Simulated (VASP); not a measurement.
Computed with PBEsol GGA, VASP's PBE PAW potentials (set 64) (plane waves; VASP).

Input for VASP

File POSCAR:
```
LaSe
1.0
  0.0000000000   3.5316000000   3.5316000000
  3.5316000000   0.0000000000   3.5316000000
  3.5316000000   3.5316000000   0.0000000000
La Se
1 1
Cartesian
  0.0000000000   0.0000000000   0.0000000000
  3.5316000000   3.5316000000   3.5316000000
```

INCAR:
```
SYSTEM = LaSe
PREC = Accurate
ENCUT = 400
EDIFF = 1E-6
NELM = 100
ALGO = Normal
LREAL = .FALSE.
LASPH = .TRUE.
ISMEAR = 1
SIGMA = 0.1
GGA = PS
LMAXMIX = 6
LWAVE = .FALSE.
LCHARG = .FALSE.
IBRION = 2
ISIF = 3
NSW = 60
EDIFFG = -0.01
```

KPOINTS:
```
Automatic mesh
0
Gamma
8 8 8
0 0 0
```

POTCAR, in this order: La Se (PBE.64 set). Program: vasp_std.

Output of the run:

### OSZICAR
```
       N       E                     dE             d eps       ncg     rms          rms(c)
DAV:   1     0.153419277174E+03    0.15342E+03   -0.48939E+03   696   0.124E+03
DAV:   2     0.598564303826E+01   -0.14743E+03   -0.14516E+03  1000   0.237E+02
DAV:   3    -0.101946471882E+02   -0.16180E+02   -0.16068E+02   904   0.110E+02
DAV:   4    -0.113106608136E+02   -0.11160E+01   -0.10269E+01  1292   0.256E+01
DAV:   5    -0.114682802995E+02   -0.15762E+00   -0.15012E+00   980   0.630E+00    0.247E+00
DAV:   6    -0.112671653593E+02    0.20111E+00   -0.19896E+00  1036   0.752E+00    0.187E+00
DAV:   7    -0.112456524542E+02    0.21513E-01   -0.47776E-01  1292   0.407E+00    0.103E+00
DAV:   8    -0.112465357461E+02   -0.88329E-03   -0.28365E-02  1144   0.139E+00    0.558E-01
DAV:   9    -0.112484337884E+02   -0.18980E-02   -0.12704E-02   960   0.966E-01    0.165E-01
DAV:  10    -0.112493648452E+02   -0.93106E-03   -0.10139E-02  1360   0.766E-01    0.782E-02
DAV:  11    -0.112491738342E+02    0.19101E-03   -0.43558E-03  1308   0.435E-01    0.485E-02
DAV:  12    -0.112491805678E+02   -0.67336E-05   -0.18237E-04  1164   0.110E-01    0.434E-02
DAV:  13    -0.112491598570E+02    0.20711E-04   -0.28282E-04  1012   0.177E-01    0.166E-02
DAV:  14    -0.112491519781E+02    0.78789E-05   -0.23052E-05  1156   0.606E-02    0.762E-03
DAV:  15    -0.112491487993E+02    0.31788E-05    0.17972E-05   844   0.154E-02    0.697E-03
DAV:  16    -0.112491477618E+02    0.10375E-05   -0.13539E-05  1120   0.336E-02    0.606E-03
DAV:  17    -0.112491468041E+02    0.95776E-06    0.62424E-07   668   0.156E-02
   1 F= -.11249147E+02 E0= -.11249191E+02  d E =-.112491E+02
       N       E                     dE             d eps       ncg     rms          rms(c)
DAV:   1    -0.387701182354E+02   -0.27521E+02   -0.83009E+02   784   0.346E+02    0.307E+01
DAV:   2    -0.190110565833E+02    0.19759E+02   -0.34876E+01  1116   0.834E+01    0.121E+01
DAV:   3    -0.128499351563E+02    0.61611E+01   -0.26352E+01  1172   0.475E+01    0.645E+00
DAV:   4    -0.131832757270E+02   -0.33334E+00   -0.33084E+00  1132   0.271E+01    0.341E+00
DAV:   5    -0.131999858326E+02   -0.16710E-01   -0.16482E-01  1208   0.315E+00    0.268E+00
DAV:   6    -0.132281598306E+02   -0.28174E-01   -0.21591E-01  1336   0.395E+00    0.384E-01
DAV:   7    -0.132285640811E+02   -0.40425E-03   -0.27818E-02  1092   0.140E+00    0.304E-01
DAV:   8    -0.132286371412E+02   -0.73060E-04   -0.49605E-03  1264   0.839E-01    0.895E-02
DAV:   9    -0.132286294554E+02    0.76858E-05   -0.37552E-04  1224   0.160E-01    0.515E-02
DAV:  10    -0.132286358262E+02   -0.63709E-05   -0.18257E-04  1176   0.100E-01    0.125E-02
DAV:  11    -0.132286400208E+02   -0.41946E-05   -0.20780E-05  1192   0.446E-02    0.859E-03
DAV:  12    -0.132286413417E+02   -0.13209E-05   -0.10192E-05  1116   0.324E-02    0.281E-03
DAV:  13    -0.132286413712E+02   -0.29503E-07   -0.65244E-07   652   0.113E-02
   2 F= -.13228641E+02 E0= -.13228552E+02  d E =-.197949E+01
       N       E                     dE             d eps       ncg     rms          rms(c)
DAV:   1    -0.134166384456E+02   -0.18800E+00   -0.46981E+00   864   0.232E+01    0.218E+00
DAV:   2    -0.132772919814E+02    0.13935E+00   -0.68053E-01  1172   0.121E+01    0.742E-01
DAV:   3    -0.132540429005E+02    0.23249E-01   -0.83638E-02  1128   0.254E+00    0.179E-01
DAV:   4    -0.132532527366E+02    0.79016E-03   -0.70269E-03  1300   0.548E-01    0.156E-01
DAV:   5    -0.132532923719E+02   -0.39635E-04   -0.61981E-04  1032   0.195E-01    0.852E-02
DAV:   6    -0.132533844252E+02   -0.92053E-04   -0.74280E-04  1316   0.250E-01    0.317E-02
DAV:   7    -0.132533986627E+02   -0.14237E-04   -0.51666E-05  1056   0.486E-02    0.185E-02
DAV:   8    -0.132534095704E+02   -0.10908E-04   -0.51233E-05  1184   0.653E-02    0.787E-03
DAV:   9    -0.132534107208E+02   -0.11504E-05   -0.11791E-05  1080   0.249E-02    0.293E-03
DAV:  10    -0.132534105417E+02    0.17910E-06   -0.35875E-06  1048   0.167E-02
   3 F= -.13253411E+02 E0= -.13253300E+02  d E =-.200426E+01
```

**OUTCAR**
```
------------------------ aborting loop because EDIFF is reached ----------------------------------------
  FORCE on cell =-STRESS in cart. coord.  units (eV):
  Direction    XX          YY          ZZ          XY          YZ          ZX
  --------------------------------------------------------------------------------------
  Total       -0.0088655     -0.0088655     -0.0088655     -0.0000000      0.0000000      0.0000000
  in kB       -0.2602957     -0.2602957     -0.2602957     -0.0000000      0.0000000      0.0000000
  external PRESSURE =      -0.2602957 kB  Pullay stress =       0.0000000 kB
  volume of cell :       54.57
      direct lattice vectors                 reciprocal lattice vectors
     0.000000000  3.010498962  3.010498962    -0.166085425  0.166085425  0.166085425
     3.010498962 -0.000000000  3.010498962     0.166085425 -0.166085425  0.166085425
     3.010498962  3.010498962 -0.000000000     0.166085425  0.166085425 -0.166085425
  FREE ENERGIE OF THE ION-ELECTRON SYSTEM (eV)
  ---------------------------------------------------
  free  energy   TOTEN  =       -13.2534105417 eV

  energy  without entropy=      -13.2530795656  energy(sigma->0) =      -13.25330022

 reached required accuracy - stopping structural energy minimisation
```
(Selected blocks of OUTCAR.)

**CONTCAR**
```
LaSe
   1.00000000000000
     0.0000000000000000    3.0104989621946268    3.0104989621946268
     3.0104989621946268   -0.0000000000000000    3.0104989621946268
     3.0104989621946268    3.0104989621946268   -0.0000000000000000
  La              Se
     1     1
Direct
     1.0000000000000000    0.0000000000000000    0.0000000000000000
     0.5000000000000000    0.5000000000000000    0.5000000000000000
```

Energy and stress use the plane-wave basis of the starting cell.

The structure was generated: LaSe was put into the rock salt type (Fm-3m), which need not be its known phase. This run relaxes it. Symmetry was kept, so distortions that lower it aren't found. The electron count is odd and the run is not spin-polarised, which forces a metal.
